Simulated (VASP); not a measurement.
OSZICAR of a VASP run on InTe (space group Fm-3m):

OSZICAR:
```
       N       E                     dE             d eps       ncg     rms          rms(c)
DAV:   1     0.109168431980E+03    0.10917E+03   -0.73075E+03   520   0.121E+03
DAV:   2     0.537641693232E+00   -0.10863E+03   -0.10592E+03   535   0.303E+02
DAV:   3    -0.740767388400E+01   -0.79453E+01   -0.78099E+01   685   0.878E+01
DAV:   4    -0.762833688385E+01   -0.22066E+00   -0.22056E+00   658   0.157E+01
DAV:   5    -0.763532672690E+01   -0.69898E-02   -0.69897E-02   736   0.239E+00    0.541E+00
DAV:   6    -0.757006125110E+01    0.65265E-01   -0.13078E-01   714   0.653E+00    0.325E+00
DAV:   7    -0.756341317926E+01    0.66481E-02   -0.40123E-02   708   0.245E+00    0.750E-01
DAV:   8    -0.756226823943E+01    0.11449E-02   -0.74962E-03   715   0.138E+00    0.126E-01
DAV:   9    -0.756224962045E+01    0.18619E-04   -0.57804E-04   635   0.405E-01    0.748E-02
DAV:  10    -0.756225221384E+01   -0.25934E-05   -0.39165E-05   764   0.813E-02    0.497E-02
DAV:  11    -0.756225389945E+01   -0.16856E-05   -0.77930E-06   682   0.369E-02    0.211E-02
DAV:  12    -0.756225318284E+01    0.71661E-06   -0.25523E-06   464   0.255E-02
   1 F= -.75622532E+01 E0= -.75603879E+01  d E =-.756225E+01
       N       E                     dE             d eps       ncg     rms          rms(c)
DAV:   1    -0.775110092358E+01   -0.18885E+00   -0.46191E+00   660   0.416E+01    0.283E+00
DAV:   2    -0.759194000728E+01    0.15916E+00   -0.37149E-01   635   0.146E+01    0.923E-01
DAV:   3    -0.756811032918E+01    0.23830E-01   -0.75317E-02   665   0.551E+00    0.435E-01
DAV:   4    -0.756749552420E+01    0.61480E-03   -0.22894E-03   555   0.422E-01    0.268E-01
DAV:   5    -0.756725020383E+01    0.24532E-03   -0.25633E-04   786   0.296E-01    0.148E-01
DAV:   6    -0.756720714028E+01    0.43064E-04   -0.10868E-04   664   0.124E-01    0.226E-02
DAV:   7    -0.756720557903E+01    0.15612E-05   -0.65181E-06   644   0.227E-02    0.717E-03
DAV:   8    -0.756720541133E+01    0.16769E-06   -0.56282E-07   290   0.619E-03
   2 F= -.75672054E+01 E0= -.75653588E+01  d E =-.495223E-02
       N       E                     dE             d eps       ncg     rms          rms(c)
DAV:   1    -0.757828579772E+01   -0.11080E-01   -0.27679E-01   660   0.108E+01    0.641E-01
DAV:   2    -0.756929596811E+01    0.89898E-02   -0.19630E-02   635   0.315E+00    0.229E-01
DAV:   3    -0.756782716067E+01    0.14688E-02   -0.49281E-03   680   0.142E+00    0.878E-02
DAV:   4    -0.756779798183E+01    0.29179E-04   -0.13141E-04   545   0.110E-01    0.603E-02
DAV:   5    -0.756778160837E+01    0.16373E-04   -0.10244E-05   764   0.434E-02    0.368E-02
DAV:   6    -0.756777744010E+01    0.41683E-05   -0.62908E-06   664   0.295E-02    0.412E-03
DAV:   7    -0.756777739252E+01    0.47580E-07   -0.35704E-07   275   0.112E-02
   3 F= -.75677774E+01 E0= -.75659039E+01  d E =-.552421E-02
```

Problem. Which electronic solver shows in the log?

Solution. It is blocked Davidson (ALGO = Normal, or the opening steps of other solvers). The INCAR had ALGO = Normal.

Problem. Can the final energy be trusted as converged?

Solution. The run converged. It stopped with EDIFF = 1E-6, NELM = 100, NSW = 60 and EDIFFG = -0.01 after 3 ionic steps (LDA (Ceperley-Alder, Perdew-Zunger), plane waves, VASP's LDA PAW potentials (set 64)). Energy and stress use the plane-wave basis of the starting cell.

The structure comes from a measured InTe entry (Fm-3m) of the Crystallography Open Database, whose conditions weren't checked. This run relaxes it. Symmetry was kept, so distortions that lower it aren't found. The electron count is odd and the run is not spin-polarised, which forces a metal.
